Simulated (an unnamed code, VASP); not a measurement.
# W (W wire along [110], 9 atoms a period): VASP beside the unnamed code, part 2 of 2

Aim: how closely do two programs agree when they are given the same cell, functional and k mesh? Of the first pair: The structure shown is the start of the unnamed-code relaxation below; VASP solves that cell, so the two are compared at the walk's first step.

VASP 6.6.1 and the unnamed code.

So far. Step 4 (Differences): The forces differ by 119 meV/Å r.m.s., which is 6.9 % of the r.m.s. force of 1.718 eV/Å (both taken over all components).

**5. What the set-up changes**

Further runs change the set-up of one program: the unnamed code's method, potentials or start, or VASP's data sets, cutoff or form of LDA. The table gives that difference for each run.

```tsv
run	r.m.s. force difference (meV/Å)
as above	119
VASP with the data sets W_sv and a cutoff of 400 eV	13
```

**6. The unnamed code: relaxation, PBE**

This run makes the geometry at which the two programs are then compared. The cell compared in this pair holds 470.42 Å³, against 504.31 Å³ for the pair before.

The structure compared here is the end of the unnamed-code relaxation.

This is the run of step 2 again, met here at its other cell.

**7. VASP: single point, PBE, cell relaxed in part, pair 2**

The same cell, functional, mesh and smearing now go to VASP, with its own data sets.

INCAR

```
SYSTEM = W
PREC = Accurate
ENCUT = 600
EDIFF = 1E-06
NELM = 120
ISMEAR = -1
SIGMA = 0.05
LREAL = .FALSE.
ALGO = Normal
GGA = PE
NBANDS = 36
LASPH = .TRUE.
LORBIT = 11
LWAVE = .FALSE.
LCHARG = .FALSE.
ISIF = 2
GGA_COMPAT = .FALSE.
KPAR = 2
```

POSCAR

```
W
1.0
    9.9700000000      0.0000000000      0.0000000000
    0.0000000000     11.2830000000      0.0000000000
    0.0000000000      0.0000000000      4.1818692781
W
9
Direct
    0.3494568514      0.6781464625      0.0000000000
    0.5000000000      0.5000025260      0.0000000000
    0.6505431486      0.6781464625      0.0000000000
    0.3433968370      0.5000025260      0.5000000000
    0.5000000000      0.3036266807      0.5000000000
    0.5000000000      0.6963783713      0.5000000000
    0.6566031630      0.5000025260      0.5000000000
    0.3494568514      0.3218585895      0.0000000000
    0.6505431486      0.3218585895      0.0000000000
```

KPOINTS

```
Automatic mesh
0
Gamma
1 1 18
0 0 0
```

PAW data sets: W (PBE family, release 64).

Command:

```console
$ mpirun -np 2 vasp_std
```

Output:

```text
[... set-up lines as in an earlier step ...]
 entering main loop
       N       E                     dE             d eps       ncg     rms          rms(c)
DAV:   1     0.277530118984E+03    0.27753E+03   -0.20312E+04   720   0.129E+03
DAV:   2    -0.533476861891E+02   -0.33088E+03   -0.30909E+03  1012   0.232E+02
DAV:   3    -0.102960480064E+03   -0.49613E+02   -0.48300E+02  1016   0.874E+01
DAV:   4    -0.106167625912E+03   -0.32071E+01   -0.31190E+01  1136   0.207E+01
[...]
DAV:  18    -0.962672688085E+02   -0.28909E-04   -0.45393E-05  1000   0.284E-02    0.510E-03
DAV:  19    -0.962672658302E+02    0.29783E-05   -0.11603E-05   848   0.133E-02    0.334E-03
DAV:  20    -0.962672657820E+02    0.48216E-07   -0.24297E-06   792   0.631E-03
   1 F= -.96267266E+02 E0= -.96224314E+02  d E =-.859044E-01
```

Hardware: 2 MPI ranks of Intel Xeon 6975P-C (Granite Rapids), shared host.

From OUTCAR (step 7):

```text
  Total       -2.7261758     -3.3175606     -3.5373816      0.0000000      0.0000000      0.0000000
  in kB       -9.2848363    -11.2989803    -12.0476486      0.0000000      0.0000000      0.0000000
  external PRESSURE =     -10.8771551 kB  Pullay stress =       0.0000000 kB

 POSITION                                       TOTAL-FORCE (eV/Angst)
 -----------------------------------------------------------------------------------
      3.48408      7.65153      0.00000         0.346888     -0.226780     -0.000000
      4.98500      5.64153      0.00000        -0.000000     -0.000000     -0.000000
      6.48592      7.65153      0.00000        -0.346888     -0.226780     -0.000000
      3.42367      5.64153      2.09093         0.259367     -0.000000     -0.000000
      4.98500      3.42582      2.09093        -0.000000      0.238501      0.000000
      4.98500      7.85724      2.09093        -0.000000     -0.238501     -0.000000
      6.54633      5.64153      2.09093        -0.259367     -0.000000      0.000000
      3.48408      3.63153      0.00000         0.346888      0.226780      0.000000
      6.48592      3.63153      0.00000        -0.346888      0.226780      0.000000
 -----------------------------------------------------------------------------------
    total drift:                               -0.000000     -0.031449      0.000000

  FREE ENERGIE OF THE ION-ELECTRON SYSTEM (eV)
  ---------------------------------------------------
  free  energy   TOTEN  =       -96.2672657820 eV

  energy  without entropy=      -96.1813613788  energy(sigma->0) =      -96.22431358

[... 1 part as in an earlier step ...]

[... 2 further parts left out ...]
[key lines of the parts left out:]
E-fermi :  -0.2959
```

**8. Differences**

What differs besides the data sets and the points named for the pairs above, as far as they apply: the data sets hold 126 valence electrons in the unnamed code (on its PAW soft_1 files) and 54 in VASP; the cutoff is 420 eV in the unnamed code and 600 eV in VASP; the unnamed code's pressure holds a Pulay correction, VASP's none. Total energies have different zeros and are not compared.

Compared:

```tsv
quantity	unnamed code	VASP	difference
pressure (GPa)	-0.02	-1.09	+1.07
```

Forces (eV/Å; atoms numbered as in POSCAR):

```tsv
atom	unnamed code x, y, z	VASP x, y, z
W1	-0.007, -0.008, 0.000	0.347, -0.227, 0.000
W2	0.000, 0.000, 0.000	0.000, 0.000, 0.000
W3	0.007, -0.008, 0.000	-0.347, -0.227, 0.000
W4	-0.009, 0.000, 0.000	0.259, 0.000, 0.000
W5	0.000, 0.022, 0.000	0.000, 0.239, 0.000
W6	0.000, -0.022, 0.000	0.000, -0.239, 0.000
W7	0.009, 0.000, 0.000	-0.259, 0.000, 0.000
W8	-0.007, 0.008, 0.000	0.347, 0.227, 0.000
W9	0.007, 0.008, 0.000	-0.347, 0.227, 0.000
```

The forces differ by 186 meV/Å r.m.s., where the r.m.s. force is 0.008 eV/Å in the unnamed code and 0.186 eV/Å in VASP: the atoms lie near their places of rest in the unnamed code, so a percentage would say little (all taken over all components).

**9. What came out**

| Item | Value |
| --- | --- |
| r.m.s. force difference (single point, PBE, start cell, pair 1) | 6.9 % of the r.m.s. force |
| r.m.s. force difference (single point, PBE, cell relaxed in part, pair 2) | 186 meV/Å |
| difference in pressure (single point, PBE, cell relaxed in part, pair 2) | 1.1 GPa |

The r.m.s. force difference is 186 meV/Å (single point, PBE, cell relaxed in part, pair 2), beyond the 12 meV/Å picked in this series as the mark of a large difference. The data sets hold unlike numbers of valence electrons (126 in the unnamed code and 54 in VASP), so part of the differences may come from the potentials. Single point, PBE, start cell, pair 1, VASP with the data sets W_sv and a cutoff of 400 eV: r.m.s. force difference goes from 119 to 13 meV/Å. By the marks of this series, far apart in the single point, PBE, cell relaxed in part, pair 2 pair: the r.m.s. force difference, 186 meV/Å and the difference in pressure, 1.1 GPa. What causes the difference of the single point, PBE, cell relaxed in part, pair 2 pair stays open here. How closely two codes agree says nothing of how well the functional describes the real material.

[Lines on the potential files, build, host, timing and source positions are cut from VASP's logs without a mark.]

[Logs are printed without paths, hosts, clocks, repeated set-up lines and the standing remarks that a program may print on its own settings, such as how far it seeks lower states.]

[Hosts, paths, dates, database ids (printed as entryN), source tags and the programs' standing remarks are cut or masked in the printed files.]

[VASP runs that did not converge can be left out without a line of their own.]
